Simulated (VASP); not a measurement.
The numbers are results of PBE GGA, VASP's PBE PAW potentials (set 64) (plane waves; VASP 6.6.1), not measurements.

VASP input:

INCAR:
```
ALGO=Normal
LREAL=.False.
PREC=Accurate
GGA=PE
LCHARG=.False.
NSW=30   # most ionic steps
LMAXMIX=4   # l cut-off of mixed one-centre charges
IBRION=2   # conjugate gradients
EDIFF=1E-7
SIGMA=0.1   # width (eV)
EDIFFG=-0.01   # ionic stop
ISIF=4
SYSTEM=As
LWAVE=.False.
ISMEAR=1
NELM=100
ENCUT=520   # plane-wave cut-off (eV)
LASPH=.True.   # aspherical one-centre terms
```

File POSCAR:
```
As
1.0
  3.8046398179  -1.9473925603  -0.0023625893
  3.8046398179   1.9473925603  -0.0023625893
  2.8098744048   0.0000000000   3.2205948845
As
2
direct
  0.2270630905   0.2270630905   0.2270630905
  0.7729369095   0.7729369095   0.7729369095
```

KPOINTS:
```
Automatic mesh
0
Gamma
12 12 12
0 0 0
```

POTCAR, in this order: As (PBE.64 set). Program: vasp_std.

Output of the run:

**OSZICAR**
```
       N       E                     dE             d eps       ncg     rms          rms(c)
DAV:   1     0.308155821685E+02    0.30816E+02   -0.42408E+03  3410   0.912E+02
DAV:   2    -0.800163647323E+01   -0.38817E+02   -0.37721E+02  5303   0.120E+02
DAV:   3    -0.931199731548E+01   -0.13104E+01   -0.13036E+01  4082   0.268E+01
DAV:   4    -0.931981678795E+01   -0.78195E-02   -0.78193E-02  4109   0.212E+00
DAV:   5    -0.931984081563E+01   -0.24028E-04   -0.24026E-04  3883   0.114E-01    0.283E+00
DAV:   6    -0.931486294565E+01    0.49779E-02   -0.40457E-03  3808   0.546E-01    0.169E+00
DAV:   7    -0.931220535049E+01    0.26576E-02   -0.92486E-03  3471   0.843E-01    0.967E-02
DAV:   8    -0.931233250204E+01   -0.12715E-03   -0.41245E-04  3537   0.146E-01    0.335E-02
DAV:   9    -0.931238342366E+01   -0.50922E-04   -0.75851E-05  3672   0.700E-02    0.942E-03
DAV:  10    -0.931238291484E+01    0.50882E-06   -0.79820E-06  3997   0.184E-02    0.289E-03
DAV:  11    -0.931238289266E+01    0.22176E-07   -0.91826E-07  3524   0.750E-03
   1 F= -.93123829E+01 E0= -.93124257E+01  d E =-.931238E+01
       N       E                     dE             d eps       ncg     rms          rms(c)
DAV:   1    -0.932228971448E+01   -0.99068E-02   -0.44993E-01  3426   0.405E+00    0.159E-01
DAV:   2    -0.932343517954E+01   -0.11455E-02   -0.14440E-02  3849   0.887E-01    0.932E-02
DAV:   3    -0.932332269383E+01    0.11249E-03   -0.29457E-04  3806   0.113E-01    0.384E-02
DAV:   4    -0.932332317391E+01   -0.48008E-06   -0.78455E-05  3766   0.598E-02    0.113E-02
DAV:   5    -0.932332462806E+01   -0.14542E-05   -0.73535E-06  3509   0.186E-02    0.191E-03
DAV:   6    -0.932332480513E+01   -0.17707E-06   -0.34659E-07  3612   0.483E-03    0.788E-04
DAV:   7    -0.932332486870E+01   -0.63567E-07   -0.58065E-08  1888   0.189E-03
   2 F= -.93233249E+01 E0= -.93233775E+01  d E =-.109420E-01
       N       E                     dE             d eps       ncg     rms          rms(c)
DAV:   1    -0.932607638443E+01   -0.27516E-02   -0.36433E-01  3432   0.366E+00    0.145E-01
DAV:   2    -0.932698003897E+01   -0.90365E-03   -0.11673E-02  3803   0.795E-01    0.852E-02
DAV:   3    -0.932687973733E+01    0.10030E-03   -0.26948E-04  3790   0.106E-01    0.340E-02
DAV:   4    -0.932688089004E+01   -0.11527E-05   -0.64854E-05  3767   0.543E-02    0.107E-02
DAV:   5    -0.932688221595E+01   -0.13259E-05   -0.60514E-06  3527   0.168E-02    0.179E-03
DAV:   6    -0.932688239034E+01   -0.17438E-06   -0.30141E-07  3585   0.446E-03    0.726E-04
DAV:   7    -0.932688244199E+01   -0.51649E-07   -0.52324E-08  1876   0.179E-03
   3 F= -.93268824E+01 E0= -.93269293E+01  d E =-.144995E-01
       N       E                     dE             d eps       ncg     rms          rms(c)
DAV:   1    -0.933387799127E+01   -0.69956E-02   -0.27040E-01  3441   0.305E+00    0.251E-01
DAV:   2    -0.933234869850E+01    0.15293E-02   -0.96586E-03  3536   0.677E-01    0.129E-01
DAV:   3    -0.933164719960E+01    0.70150E-03   -0.29507E-03  4293   0.318E-01    0.361E-02
DAV:   4    -0.933166010154E+01   -0.12902E-04   -0.18200E-04  3517   0.104E-01    0.173E-02
DAV:   5    -0.933166075015E+01   -0.64860E-06   -0.20521E-05  3728   0.312E-02    0.267E-03
DAV:   6    -0.933166094437E+01   -0.19423E-06   -0.14441E-06  3524   0.935E-03    0.185E-03
DAV:   7    -0.933166114504E+01   -0.20067E-06   -0.29322E-07  3619   0.427E-03    0.249E-04
DAV:   8    -0.933166114255E+01    0.24922E-08   -0.43538E-09  1725   0.491E-04
   4 F= -.93316611E+01 E0= -.93316906E+01  d E =-.477870E-02
       N       E                     dE             d eps       ncg     rms          rms(c)
DAV:   1    -0.935737361079E+01   -0.25712E-01   -0.24372E+00  3436   0.910E+00    0.756E-01
DAV:   2    -0.934201220122E+01    0.15361E-01   -0.92737E-02  3589   0.207E+00    0.385E-01
DAV:   3    -0.933517648120E+01    0.68357E-02   -0.28039E-02  4244   0.981E-01    0.115E-01
DAV:   4    -0.933530313528E+01   -0.12665E-03   -0.16972E-03  3538   0.315E-01    0.518E-02
DAV:   5    -0.933530676383E+01   -0.36286E-05   -0.18861E-04  3717   0.952E-02    0.797E-03
DAV:   6    -0.933530797514E+01   -0.12113E-05   -0.13248E-05  3543   0.285E-02    0.558E-03
DAV:   7    -0.933530970621E+01   -0.17311E-05   -0.32711E-06  3654   0.140E-02    0.966E-04
DAV:   8    -0.933530968870E+01    0.17506E-07   -0.74844E-08  2347   0.205E-03
   5 F= -.93353097E+01 E0= -.93353577E+01  d E =-.842725E-02
       N       E                     dE             d eps       ncg     rms          rms(c)
DAV:   1    -0.933729082572E+01   -0.19811E-02   -0.16577E-01  3433   0.237E+00    0.193E-01
DAV:   2    -0.933626631233E+01    0.10245E-02   -0.60487E-03  3576   0.535E-01    0.999E-02
DAV:   3    -0.933579874879E+01    0.46756E-03   -0.19548E-03  4224   0.261E-01    0.292E-02
DAV:   4    -0.933580692574E+01   -0.81770E-05   -0.12307E-04  3507   0.849E-02    0.139E-02
DAV:   5    -0.933580615401E+01    0.77173E-06   -0.12038E-05  3773   0.241E-02    0.210E-03
DAV:   6    -0.933580632676E+01   -0.17274E-06   -0.79865E-07  3566   0.703E-03    0.145E-03
DAV:   7    -0.933580642411E+01   -0.97355E-07   -0.16954E-07  3327   0.329E-03
   6 F= -.93358064E+01 E0= -.93357868E+01  d E =-.892398E-02
       N       E                     dE             d eps       ncg     rms          rms(c)
DAV:   1    -0.933581579274E+01   -0.94660E-05   -0.11188E-03  3432   0.195E-01    0.159E-02
DAV:   2    -0.933580917994E+01    0.66128E-05   -0.40847E-05  3568   0.440E-02    0.822E-03
DAV:   3    -0.933580630001E+01    0.28799E-05   -0.12952E-05  4223   0.212E-02    0.241E-03
DAV:   4    -0.933580638009E+01   -0.80072E-07   -0.80672E-07  3505   0.688E-03
   7 F= -.93358064E+01 E0= -.93357934E+01  d E =-.892394E-02
       N       E                     dE             d eps       ncg     rms          rms(c)
DAV:   1    -0.933581680204E+01   -0.10502E-04   -0.68425E-03  3425   0.497E-01    0.207E-02
DAV:   2    -0.933583286574E+01   -0.16064E-04   -0.21958E-04  3664   0.108E-01    0.120E-02
DAV:   3    -0.933583126188E+01    0.16039E-05   -0.78540E-06  3720   0.176E-02    0.425E-03
DAV:   4    -0.933583177620E+01   -0.51432E-06   -0.12909E-06  3826   0.781E-03    0.177E-03
DAV:   5    -0.933583194443E+01   -0.16823E-06   -0.12640E-07  1850   0.242E-03    0.346E-04
DAV:   6    -0.933583197577E+01   -0.31344E-07   -0.11111E-08  1713   0.909E-04
   8 F= -.93358320E+01 E0= -.93358203E+01  d E =-.255957E-04
```

OUTCAR:
```
------------------------ aborting loop because EDIFF is reached ----------------------------------------
  FORCE on cell =-STRESS in cart. coord.  units (eV):
  Direction    XX          YY          ZZ          XY          YZ          ZX
  --------------------------------------------------------------------------------------
  Total       -0.2349781     -0.2332429     -0.2334082      0.0000000      0.0000000     -0.0005355
  in kB       -7.8844158     -7.8261941     -7.8317402      0.0000000      0.0000000     -0.0179697
  external PRESSURE =      -7.8474500 kB  Pullay stress =       0.0000000 kB
  volume of cell :       47.75
      direct lattice vectors                 reciprocal lattice vectors
     3.980256549 -1.897752055  0.081835571     0.128080360 -0.263469613 -0.119663029
     3.980256549  1.897752055  0.081835571     0.128080360  0.263469613 -0.119663029
     3.010848475  0.000000000  3.222637446    -0.006504939  0.000000000  0.316382281
 POSITION                                       TOTAL-FORCE (eV/Angst)
 -----------------------------------------------------------------------------------
      2.45308      0.00000      0.75714         0.008271      0.000000      0.002553
      8.51828      0.00000      2.62917        -0.008271      0.000000     -0.002553
 -----------------------------------------------------------------------------------
    total drift:                               -0.000000     -0.000000      0.000000
  FREE ENERGIE OF THE ION-ELECTRON SYSTEM (eV)
  ---------------------------------------------------
  free  energy   TOTEN  =        -9.3358319758 eV

  energy  without entropy=       -9.3357970675  energy(sigma->0) =       -9.33582034

 reached required accuracy - stopping structural energy minimisation
```
(Selected blocks of OUTCAR.)

File CONTCAR:
```
As
   1.00000000000000
     3.9802565494791660   -1.8977520550785463    0.0818355710717399
     3.9802565494791660    1.8977520550785463    0.0818355710717399
     3.0108484750503153    0.0000000000000000    3.2226374455643825
  As
     2
Direct
     0.2235890975100339    0.2235890975100339    0.2235890975611522
     0.7764109024899661    0.7764109024899661    0.7764109024388478
```

**OUTCAR**
```
 val. band max:        4.5659743197   @ k =   0.4167   0.3333   0.3333

 cond. band min:       4.6094594892   @ k =  -0.4167   0.5000   0.4167


 Fermi energy:         4.5826584643

 k-point     1 :       0.0000    0.0000    0.0000
  band No.  band energies     occupation
      1      -9.9734      2.00000
      2      -2.0237      2.00000
      3       1.9032      2.00000
      4       2.7297      2.00000
      5       2.7297      2.00000
      6       5.7907     -0.00000
      7       7.0745      0.00000
      8       7.0745      0.00000
      9      11.7680      0.00000

 k-point     2 :       0.0833    0.0000    0.0000
  band No.  band energies     occupation
      1      -9.8863      2.00000
      2      -2.2208      2.00000
      3       1.9674      2.00000
      4       2.4691      2.00000
      5       2.6345      2.00000
      6       6.0799     -0.00000
      7       6.8873      0.00000
      8       7.0809      0.00000
      9      11.0080      0.00000

 k-point     3 :       0.1667    0.0000    0.0000
  band No.  band energies     occupation
      1      -9.6271      2.00000
      2      -2.7909      2.00000
      3       1.7872      2.00000
      4       2.3997      2.00000
      5       2.4235      2.00000
      6       5.9695     -0.00000
      7       6.8630      0.00000
      8       7.0148      0.00000
      9      10.3547      0.00000

 k-point     4 :       0.2500    0.0000    0.0000
  band No.  band energies     occupation
      1      -9.2026      2.00000
      2      -3.6489      2.00000
      3       1.4721      2.00000
      4       2.1235      2.00000
      5       2.7835      2.00000
      6       5.3471     -0.00000
      7       6.5571     -0.00000
      8       6.8088      0.00000
      9      10.6081      0.00000

 k-point     5 :       0.3333    0.0000    0.0000
  band No.  band energies     occupation
      1      -8.6297      2.00000
      2      -4.6473      2.00000
      3       1.3409      2.00000
...
```

The compound is As in the a7 structure. It is a metal in this run: band 6 is filled at some k-points and empty at others, so the printed "val. band max" and "cond. band min" are only the mesh levels next to the Fermi energy, not the edges of a gap. This cell is one point of a volume scan, at 1.06 of the reference volume. Symmetry was kept, so distortions that lower it aren't found.
